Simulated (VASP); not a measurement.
# CaCuF4 (P4/mmm) in VASP: further runs

The runs below take CaCuF4 through single point, with PBE.

Everything below comes from runs of VASP 6.6.1. Logs are shortened: lines on timing, memory, paths and dates and some standing lists are left out, and cuts for length are marked.

### Step 1. The cell of the first run

The structure is tetragonal, space group P4/mmm (No. 123). Conventional cell: a = 3.606 Å, b = 3.606 Å, c = 7.426 Å, α = 90.00°, β = 90.00°, γ = 90.00°. Ca (site symmetry 4/mmm) has 8 F at 2.80 Å and 4 Ca at 3.61 Å within 3.7 Å. Within 2.4 Å of Cu (site symmetry 4/mmm) lie 4 F at 1.80 Å. F (site symmetry 4mm) has 5 F at 2.32 to 3.13 Å and 1 Cu at 2.56 Å and 4 Ca at 2.80 Å within 3.2 Å. Within 2.4 Å of F (site symmetry mmm) lie 2 Cu at 1.80 Å.

### Step 2. Single point, PBE, collinear spin

The input, INCAR:

```
SYSTEM = CaCuF4
PREC     = Accurate       ! precision mode
ENCUT    = 600            ! plane-wave cutoff, eV
EDIFF    = 1E-6           ! SCF threshold, eV
ISMEAR   = 0              ! smearing method
SIGMA    = 0.1            ! smearing width, eV
LREAL    = .False.        ! projectors in reciprocal space
LASPH    = .True.         ! aspherical terms in the spheres
NELM     = 200            ! most SCF steps
ALGO     = Normal         ! electronic algorithm
ISIF     = 2              ! what is computed and relaxed
LWAVE    = .False.        ! write WAVECAR
LCHARG   = .False.        ! write CHGCAR
ISPIN    = 2              ! spin polarisation
MAGMOM   = 0 1 0 0 0 0    ! initial moments
LORBIT   = 11             ! projections on sites
LMAXMIX  = 4              ! l up to which the mixer works
GGA      = PE             ! functional
NBANDS   = 38             ! bands
GGA_COMPAT= .False.
```

The input, KPOINTS:

```
Automatic mesh
0
Gamma
  4 4 4
  0 0 0
```

The input, POSCAR:

```
CaCuF4
1.0
    3.6059585308      0.0000000000      0.0000000000
    0.0000000000      3.6059585308      0.0000000000
    0.0000000000      0.0000000000      7.4257838941
Ca Cu F
1 1 4
Direct
    0.5000000000      0.5000000000      0.5000000000
    0.0000000000      0.0000000000      0.0000000000
    0.0000000000      0.0000000000      0.6559185208
    0.5000000000      0.0000000000      0.0000000000
    0.0000000000      0.5000000000      0.0000000000
    0.0000000000      0.0000000000      0.3440814792
```

Potentials or basis: VASP PAW PBE potentials, release 64 (Ca_sv, Cu, F).

Launch:

```sh
$ cat potpaw_PBE.64/Ca_sv/POTCAR potpaw_PBE.64/Cu/POTCAR potpaw_PBE.64/F/POTCAR > POTCAR
$ mpirun -np 1 vasp_std > vasp.out
```

OUTCAR:

```text
SYSTEM = CaCuF4
   PREC = Accurate
   ENCUT = 600
   EDIFF = 1E-6
   ISMEAR = 0
   LREAL = .False.
   LASPH = .True.
   NELM = 200
   ISIF = 2
   ISPIN = 2
   LORBIT = 11
   GGA = PE

 ion  position               nearest neighbor table
   1  0.500  0.500  0.500-
   2  0.000  0.000  0.000-   4 1.80   5 1.80   5 1.80   4 1.80
   3  0.000  0.000  0.656-
   4  0.500  0.000  0.000-   2 1.80   2 1.80
   5  0.000  0.500  0.000-   2 1.80   2 1.80
   6  0.000  0.000  0.344-

  LATTYP: Found a simple tetragonal cell.
 ALAT       =     3.6059585308
 C/A-ratio  =     2.0593092879

  Lattice vectors:

 A1 = (   3.6059585308,   0.0000000000,   0.0000000000)
 A2 = (   0.0000000000,   3.6059585308,   0.0000000000)
 A3 = (   0.0000000000,   0.0000000000,   7.4257838941)

Analysis of symmetry for initial positions (statically):
=====================================================================
 Subroutine PRICEL returns:
 Original cell was already a primitive cell.

 Routine SETGRP: Setting up the symmetry group for a
 simple tetragonal supercell.

 Subroutine GETGRP returns: Found 16 space group operations
 (whereof 16 operations were pure point group operations)
 out of a pool of 16 trial point group operations.

The static configuration has the point symmetry D_4h.

Analysis of symmetry for dynamics (positions and initial velocities):
=====================================================================
 Subroutine PRICEL returns:
 Original cell was already a primitive cell.

 Routine SETGRP: Setting up the symmetry group for a
 simple tetragonal supercell.

 Subroutine GETGRP returns: Found 16 space group operations
 (whereof 16 operations were pure point group operations)
 out of a pool of 16 trial point group operations.

The dynamic configuration has the point symmetry D_4h.

Analysis of structural, dynamic, and magnetic symmetry:
=====================================================================
 Subroutine PRICEL returns:
 Original cell was already a primitive cell.

 Routine SETGRP: Setting up the symmetry group for a
 simple tetragonal supercell.

 Subroutine GETGRP returns: Found 16 space group operations
 (whereof 16 operations were pure point group operations)
 out of a pool of 16 trial point group operations.

The overall configuration has the point symmetry D_4h.

 Subroutine INISYM returns: Found 16 space group operations
 (whereof 16 operations are pure point group operations),
 and found     1 'primitive' translations

----------------------------------------------------------------------------------------

                                     Primitive cell

  volume of cell :      96.5570

  direct lattice vectors                    reciprocal lattice vectors
     3.605958531  0.000000000  0.000000000     0.277318774  0.000000000  0.000000000
     0.000000000  3.605958531  0.000000000     0.000000000  0.277318774  0.000000000
     0.000000000  0.000000000  7.425783894     0.000000000  0.000000000  0.134665917

  length of vectors
     3.605958531  3.605958531  7.425783894     0.277318774  0.277318774  0.134665917

  position of ions in fractional coordinates (direct lattice)
     0.500000000  0.500000000  0.500000000
     0.000000000  0.000000000  0.000000000
     0.000000000  0.000000000  0.655918521
     0.500000000  0.000000000  0.000000000
     0.000000000  0.500000000  0.000000000
     0.000000000  0.000000000  0.344081479

  ion indices of the primitive-cell ions
   primitive index   ion index
                 1           1
                 2           2
                 3           3
                 4           4
                 5           5
                 6           6

----------------------------------------------------------------------------------------

 KPOINTS: Automatic mesh

Automatic generation of k-mesh.
 Grid dimensions read from file:
 generate k-points for:    4    4    4

 Generating k-lattice:

  Cartesian coordinates                     Fractional coordinates (reciprocal lattice)
     0.069329694  0.000000000  0.000000000     0.250000000  0.000000000  0.000000000
     0.000000000  0.069329694  0.000000000     0.000000000  0.250000000  0.000000000
     0.000000000  0.000000000  0.033666479     0.000000000  0.000000000  0.250000000

  Length of vectors
     0.069329694  0.069329694  0.033666479

  Shift w.r.t. Gamma in fractional coordinates (k-lattice)
     0.000000000  0.000000000  0.000000000

 Subroutine IBZKPT returns following result:
 ===========================================

 Found     18 irreducible k-points:

 Following reciprocal coordinates:
            Coordinates               Weight
  0.000000  0.000000  0.000000      1.000000
  0.250000  0.000000  0.000000      4.000000
  0.500000  0.000000  0.000000      2.000000
  0.250000  0.250000  0.000000      4.000000
  0.500000  0.250000  0.000000      4.000000
  0.500000  0.500000  0.000000      1.000000
[... 10 lines left out ...]
  0.500000  0.250000  0.500000      4.000000
  0.500000  0.500000  0.500000      1.000000
   k-points           NKPTS =     18   k-points in BZ     NKDIM =     18   number of bands    NBANDS=     38
   number of dos      NEDOS =    301   number of ions     NIONS =      6
   total plane-waves  NPLWV =  54000
   dimension x,y,z NGX =    30 NGY =   30 NGZ =   60
   dimension x,y,z NGXF=    60 NGYF=   60 NGZF=  120
   ions per type =               1   1   4
   NGX,Y,Z   is equivalent  to a cutoff of  13.83, 13.83, 13.43 a.u.
   NGXF,Y,Z  is equivalent  to a cutoff of  27.66, 27.66, 26.87 a.u.
 SYSTEM =  CaCuF4
   PREC   = accura    normal or accurate (medium, high low for compatibility)
   ISTART =      0    job   : 0-new  1-cont  2-samecut
   ICHARG =      2    charge: 1-file 2-atom 10-const
   ISPIN  =      2    spin polarized calculation?
   LNONCOLLINEAR =      F non collinear calculations
   LSORBIT =      F    spin-orbit coupling
   LASPH  =      T    aspherical Exc in radial PAW
   ENCUT  =  600.0 eV  44.10 Ry    6.64 a.u.   7.20  7.20 14.83*2*pi/ulx,y,z
   NELM   =    200;   NELMIN=  2; NELMDL= -5     # of ELM steps
   EDIFF  = 0.1E-05   stopping-criterion for ELM
   LREAL  =      F    real-space projection
   EDIFFG = 0.1E-04   stopping-criterion for IOM
   NSW    =      0    number of steps for IOM
   IBRION =     -1    ionic relax: 0-MD 1-quasi-New 2-CG
   NFREE  =      0    steps in history (QN), initial steepest desc. (CG)
   ISIF   =      2    stress and relaxation
   ISYM   =      2    0-nonsym 1-usesym 2-fastsym
   POTIM  = 0.5000    time-step for ionic-motion
   TEBEG  =    0.0;   TEEND  =   0.0 temperature during run
   PSTRESS=    0.0 pullay stress
   NELECT =      49.0000    total number of electrons
   NUPDOWN=      -1.0000    fix difference up-down
   EMIN   =  10.00;   EMAX   =-10.00  energy-range for DOS
   EFERMI =   0.00;   METHOD = LEGACY
   ISMEAR =     0;   SIGMA  =   0.10  broadening in eV -4-tet -1-fermi 0-gaus
   EFERMI_NEDOS =   21; number of points for ismear=-14 and -15
   IALGO  =     38    algorithm
   IMIX   =      4    mixing-type and parameters
     AMIX     =   0.40;   BMIX     =  1.00
     AMIX_MAG =   1.60;   BMIX_MAG =  1.00
  volume/ion in A,a.u.               =      16.09       108.60
  Fermi-wavevector in a.u.,A,eV,Ry     =   1.305807  2.467617 23.199722  1.705131
  Thomas-Fermi vector in A             =   2.436651
   LORBIT       =     11    0 simple, 1 ext, 2 COOP (PROOUT), +10 PAW based schemes
   GGA     = PE    functional components
   LHFCALC =     F    Hartree Fock is set to
   AEXX    =    0.0000 exact exchange contribution
   IVDW    =     0    specifies the selected vdW correction
   LEPSILON=     F    determine dielectric tensor
   LRPA    =     F    only Hartree local field effects (RPA)
 spin polarized calculation
 Gauss-broadening in eV      SIGMA  =   0.10
  energy-cutoff  :      600.00
  volume of cell :       96.56
 maximum number of plane-waves:      3248
 NGX is ok and might be reduce to    30
   NGX = 15   NGY = 15   NGZ = 29

 number of electron      48.9999970 magnetization       0.3693370

 Free energy of the ion-electron system (eV)
  ---------------------------------------------------
  ext. energy  EPLUGINS =         0.00000000
  ---------------------------------------------------
  free energy    TOTEN  =       -26.12282927 eV

  energy without entropy =      -26.12186158  energy(sigma->0) =      -26.12234542

 E-fermi :   1.4692     XC(G=0):  -8.6169

 val. band max:        1.3080063648   @ k =   0.2500   0.2500   0.5000
 cond. band min:       1.5838412083   @ k =   0.5000   0.0000   0.0000
 fundamental gap:      0.2758348434
 Fermi energy:         1.4692223199

 spin component 1

 k-point     1 :       0.0000    0.0000    0.0000
  band No.  band energies     occupation
      1     -41.4518      1.00000
      2     -22.4320      1.00000
      3     -22.3640      1.00000
      4     -22.2917      1.00000
      5     -22.2917      1.00000
      6     -21.4883      1.00000
[... 28 lines left out ...]
     35      12.7462      0.00000
     36      13.9188      0.00000

 k-point     2 :       0.2500    0.0000    0.0000
  band No.  band energies     occupation
      1     -41.4457      1.00000
      2     -22.4655      1.00000
      3     -22.3981      1.00000
      4     -22.2841      1.00000
      5     -22.1898      1.00000
      6     -21.5560      1.00000
[... 28 lines left out ...]
     35      11.8991      0.00000
     36      12.6814      0.00000
[... 583 lines left out ...]
     35      10.8763      0.00000
     36      11.6972      0.00000

 k-point    18 :       0.5000    0.5000    0.5000
  band No.  band energies     occupation
      1     -41.4281      1.00000
      2     -22.4175      1.00000
      3     -22.4175      1.00000
      4     -22.3475      1.00000
      5     -21.6894      1.00000
      6     -21.6894      1.00000
[... 28 lines left out ...]
     35      10.3573      0.00000
     36      11.4984      0.00000
 Fermi energy:         1.4692223199

 spin component 2

 k-point     1 :       0.0000    0.0000    0.0000
  band No.  band energies     occupation
      1     -41.4519      1.00000
      2     -22.4320      1.00000
      3     -22.2940      1.00000
      4     -22.2919      1.00000
      5     -22.2919      1.00000
      6     -21.4075      1.00000
[... 28 lines left out ...]
     35      12.7737      0.00000
     36      13.9195      0.00000

 k-point     2 :       0.2500    0.0000    0.0000
  band No.  band energies     occupation
      1     -41.4458      1.00000
      2     -22.4651      1.00000
      3     -22.3982      1.00000
      4     -22.2843      1.00000
      5     -22.1192      1.00000
      6     -21.4777      1.00000
[... 28 lines left out ...]
     35      11.9144      0.00000
     36      12.7088      0.00000
[... 583 lines left out ...]
     35      10.8924      0.00000
     36      11.6974      0.00000

 k-point    18 :       0.5000    0.5000    0.5000
  band No.  band energies     occupation
      1     -41.4282      1.00000
      2     -22.4177      1.00000
      3     -22.4177      1.00000
      4     -22.3476      1.00000
      5     -21.6163      1.00000
      6     -21.6163      1.00000
[... 28 lines left out ...]
     35      10.3747      0.00000
     36      11.5103      0.00000
 [bands above 36 left out]

------------------------ aborting loop because EDIFF is reached ----------------------------------------

  FORCE on cell =-STRESS in cart. coord.  units (eV):
  Direction    XX          YY          ZZ          XY          YZ          ZX
  --------------------------------------------------------------------------------------
  -------------------------------------------------------------------------------------
  Total        0.2256552      0.2256552     -0.1432626      0.0000000      0.0000000      0.0000000
  in kB        3.7443135      3.7443135     -2.3771675      0.0000000      0.0000000      0.0000000
  external PRESSURE =       1.7038198 kB  Pullay stress =       0.0000000 kB

 VOLUME and BASIS-vectors are now :
 -----------------------------------------------------------------------------
  energy-cutoff  :      600.00
  volume of cell :       96.56
      direct lattice vectors                 reciprocal lattice vectors
     3.605958531  0.000000000  0.000000000     0.277318774  0.000000000  0.000000000
     0.000000000  3.605958531  0.000000000     0.000000000  0.277318774  0.000000000
     0.000000000  0.000000000  7.425783894     0.000000000  0.000000000  0.134665917

 POSITION                                       TOTAL-FORCE (eV/Angst)
 -----------------------------------------------------------------------------------
      1.80298      1.80298      3.71289        -0.000000     -0.000000      0.000000
      0.00000      0.00000      0.00000        -0.000000     -0.000000      0.000000
      0.00000      0.00000      4.87071        -0.000000     -0.000000      0.012758
      1.80298      0.00000      0.00000        -0.000000     -0.000000      0.000000
      0.00000      1.80298      0.00000        -0.000000     -0.000000      0.000000
      0.00000      0.00000      2.55507         0.000000      0.000000     -0.012758
 -----------------------------------------------------------------------------------
    total drift:                                0.000000     -0.000000      0.000000

  FREE ENERGIE OF THE ION-ELECTRON SYSTEM (eV)
  ---------------------------------------------------
  free  energy   TOTEN  =       -26.1228292718 eV

  energy  without entropy=      -26.1218615773  energy(sigma->0) =      -26.12234542

 total charge

# of ion       s       p       d       tot
------------------------------------------
    1        2.001   5.827   0.102   7.929
    2        0.358   0.439   9.151   9.949
    3        1.731   4.308   0.000   6.039
    4        1.733   4.383   0.000   6.116
    5        1.733   4.383   0.000   6.116
    6        1.731   4.308   0.000   6.039
--------------------------------------------------
tot          9.286  23.648   9.253  42.187

 magnetization (x)

# of ion       s       p       d       tot
------------------------------------------
    1       -0.000   0.000  -0.000  -0.000
    2        0.007   0.006   0.278   0.291
    3        0.000   0.002   0.000   0.002
    4        0.003   0.033   0.000   0.036
    5        0.003   0.033   0.000   0.036
    6        0.000   0.002   0.000   0.002
--------------------------------------------------
tot          0.013   0.074   0.278   0.365
```

It took 3.9 min on 1 thread of Oxide Virtual Turin-like, shared host; peak memory 0.3 GiB.

Results:

| Quantity | Value |
| --- | --- |
| Free energy | -26.1228 eV |
| Pressure | 0.2 GPa |
| Largest force | 0.013 eV/Å |
| Net moment | 0.37 μB per cell |
| Site moments | Ca -0.00; Cu +0.29; F +0.00, +0.04 (each value once) μB |
| Valence electrons inside the program's atomic spheres | Ca 7.93; Cu 9.95; F 6.04, 6.12 (each value once) |

Forces in eV/Å, atoms in the order of the input:
```
Ca   0.000  0.000  0.000
Cu   0.000  0.000  0.000
F    0.000  0.000  0.013
F    0.000  0.000  0.000
F    0.000  0.000  0.000
F    0.000  0.000 -0.013
```

Stress tensor (GPa, compression positive):
```
 0.37  0.00  0.00
 0.00  0.37  0.00
 0.00  0.00 -0.24
```

Levels at points of the mesh, in eV from the Fermi level:
Spin up:
```csv
k point,band 21,band 22,band 23,band 24,band 25,band 26,band 27,band 28,band 29,band 30
"(0.00, 0.00, 0.00)",-2.53,-2.10,-2.05,-2.05,-1.64,1.19,1.30,2.58,3.55,3.56
"(0.50, 0.00, 0.00)",-2.04,-1.67,-1.24,-0.94,-0.48,2.07,2.33,3.00,3.27,3.59
"(0.50, 0.50, 0.00)",-1.23,-1.04,-0.93,-0.93,1.46,2.97,3.01,3.16,3.16,4.14
"(0.00, 0.00, 0.50)",-2.53,-2.10,-2.06,-2.06,-1.35,1.19,1.60,2.68,3.55,3.56
"(0.50, 0.00, 0.50)",-2.05,-1.53,-1.24,-0.94,-0.36,2.08,2.31,3.04,3.28,3.59
"(0.50, 0.50, 0.50)",-1.04,-0.94,-0.93,-0.93,1.46,2.92,2.97,3.15,3.15,4.14
```
Spin down:
| k point | band 20 | band 21 | band 22 | band 23 | band 24 | band 25 | band 26 | band 27 | band 28 | band 29 |
| --- | --- | --- | --- | --- | --- | --- | --- | --- | --- | --- |
| (0.00, 0.00, 0.00) | -2.78 | -2.40 | -1.85 | -1.85 | -1.40 | -1.28 | 1.18 | 1.31 | 2.58 | 3.55 |
| (0.50, 0.00, 0.00) | -2.84 | -1.84 | -1.32 | -1.13 | -0.76 | 0.11 | 2.07 | 2.33 | 3.00 | 3.27 |
| (0.50, 0.50, 0.00) | -2.52 | -1.00 | -0.92 | -0.76 | -0.76 | 2.11 | 2.97 | 3.01 | 3.16 | 3.16 |
| (0.00, 0.00, 0.50) | -3.32 | -2.40 | -1.86 | -1.86 | -1.28 | -1.13 | 1.19 | 1.60 | 2.68 | 3.55 |
| (0.50, 0.00, 0.50) | -3.32 | -1.85 | -1.16 | -1.13 | -0.77 | 0.19 | 2.08 | 2.31 | 3.05 | 3.28 |
| (0.50, 0.50, 0.50) | -2.52 | -0.92 | -0.76 | -0.76 | -0.73 | 2.11 | 2.92 | 2.97 | 3.15 | 3.15 |

Caveat: the k points lie up to 0.44 Å⁻¹ apart; a moment this small can come from the mesh or the smearing. With open d or f shells a metallic result of PBE can be an artefact of self-interaction; +U or a hybrid may open a gap.

(Part 1 of 2 ends here.)
